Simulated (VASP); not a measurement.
Consider the following.

```yaml
crystal:
  lattice:
    - [0.00000, 2.50721, 2.50721]
    - [2.50721, 0.00000, 2.50721]
    - [2.50721, 2.50721, 0.00000]
  atoms:
    - { symbol: Eu, position: [0.00000, 0.00000, 0.00000] }
    - { symbol: O, position: [0.50000, 0.50000, 0.50000] }
```

These are r2SCAN+rVV10, VASP's PBE PAW potentials (set 64) (plane waves; VASP 6.6.1) values and carry that method's errors. Numerical set-up: 520 eV cut-off, 9×9×9 Γ-centred mesh, Gaussian smearing of 0.050 eV, potentials Eu_2 O.

The 4f electrons are frozen in the core of the lanthanide potential, so 4f levels, which can set the real gap, and their magnetism are missing.

Give the stress tensor in GPa (positive for a compressed cell).

```
-6.58   0.00   0.00
 0.00  -6.58   0.00
 0.00   0.00  -6.58
```
The pressure is its mean diagonal, -6.58 GPa.

The compound is EuO in the rock salt structure. This cell is one point of a volume scan, at 1.06 of the reference volume.
